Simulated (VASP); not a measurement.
VASP runs on SrF₂ (space group Fm-3m) share one base input (PBE GGA, plane waves, VASP's PBE PAW potentials (set 64)) and change the settings named in each case.

INCAR:
```
ALGO=Normal   ! blocked Davidson
ENCUT=400
PREC=Accurate
ISIF=2   ! forces and stress, cell fixed
LASPH=.TRUE.   ! aspherical one-centre terms
SYSTEM=SrF2
LCHARG=.FALSE.
SIGMA=0.05   ! width (eV)
LWAVE=.FALSE.
LMAXMIX=4   ! l cut-off of mixed one-centre charges
GGA=PE
NELM=100   ! most electronic steps
LREAL=.FALSE.
ISMEAR=0
EDIFF=1E-6   ! SCF stop (eV)
```

File KPOINTS:
```
Automatic mesh
0
Gamma
10 10 10
0 0 0
```

POSCAR:
```
SrF2
5.7684180
  0.0000000000   0.5000000000   0.5000000000
  0.5000000000   0.0000000000   0.5000000000
  0.5000000000   0.5000000000   0.0000000000
Sr F
1 2
Direct
  0.0000000000   0.0000000000   0.0000000000
  0.7500000000   0.7500000000   0.7500000000
  0.2500000000   0.2500000000   0.2500000000
```

POTCAR, in this order: Sr_sv F (PBE.64 set). Program: vasp_std.

```json
[
 {"change": "base run", "E(σ→0) (eV/atom)": "-5.6935", "pressure (GPa)": "-3.77", "−TS (eV)": "0.0000"},
 {"change": "EDIFF = 1E-09, ENCUT = 560, KPOINTS 14×14×14 Γ-centred mesh", "E(σ→0) (eV/atom)": "-5.6810", "pressure (GPa)": "3.65", "−TS (eV)": "0.0000"},
 {"change": "ENCUT = 240, GGA removed, SIGMA = 0.5, KPOINTS 3×3×3 Γ-centred mesh shifted by (0.5, 0.5, 0.5), POTCAR Sr_sv F (LDA.64 set)", "E(σ→0) (eV/atom)": "-6.3709", "pressure (GPa)": "-136.38", "−TS (eV)": "0.0000"},
 {"change": "ISMEAR = -1, SIGMA = 0.136, KPOINTS 4×4×4 Γ-centred mesh", "E(σ→0) (eV/atom)": "-5.6919", "pressure (GPa)": "-3.87", "−TS (eV)": "0.0000"},
 {"change": "ENCUT = 240, KPOINTS 6×6×6 Γ-centred mesh shifted by (0.5, 0.5, 0.5)", "E(σ→0) (eV/atom)": "-5.8746", "pressure (GPa)": "-130.78", "−TS (eV)": "0.0000"},
 {"change": "EDIFF = 1E-04, ENCUT = 320, GGA removed, KPOINTS 2×2×2 Γ-centred mesh, POTCAR Sr_sv F (LDA.64 set)", "E(σ→0) (eV/atom)": "-6.2862", "pressure (GPa)": "-39.26", "−TS (eV)": "0.0000"},
 {"change": "ENCUT = 200, GGA removed, ISMEAR = 1, SIGMA = 0.272, KPOINTS 2×2×2 Γ-centred mesh, POTCAR Sr_sv F (LDA.64 set)", "E(σ→0) (eV/atom)": "-5.6062", "pressure (GPa)": "-237.88", "−TS (eV)": "0.0069"},
 {"change": "AEXX = 0.2, AGGAC = 0.81, AGGAX = 0.72, ALDAC = 0.19, GGA = B3, HFRCUT = -1, ISYM = 3, LHFCALC = .TRUE., PRECFOCK = Fast, KPOINTS 3×3×3 Γ-centred mesh", "E(σ→0) (eV/atom)": "-6.7038", "pressure (GPa)": "-4.05", "−TS (eV)": "0.0000"},
 {"change": "AEXX = 0.25, HFSCREEN = 0.2, ISYM = 3, LHFCALC = .TRUE., PRECFOCK = Fast, KPOINTS 2×2×2 Γ-centred mesh", "E(σ→0) (eV/atom)": "-6.8272", "pressure (GPa)": "-5.53", "−TS (eV)": "0.0000"}
]
```
 Energies of different potentials or functionals have different zeros.  At 400 eV and below the pressures carry a large Pulay error, which grows as the cutoff falls: the base run's pressure has the wrong sign (compare the run at 560 eV), and the huge negative values at 200 to 320 eV are mostly this error.

Left out are runs that ran out of time, are held back, or changed the cell or the kind of run, fixed moments of cells without a moment, rows past the twelfth, gaps on odd meshes, pressures of charged cells and columns that move by less than the noise.

The structure comes from a computed database's SrF2 entry; how it stands against other phases isn't given here. The cell was not relaxed at this level, its lattice was scaled by up to 2.5 %.
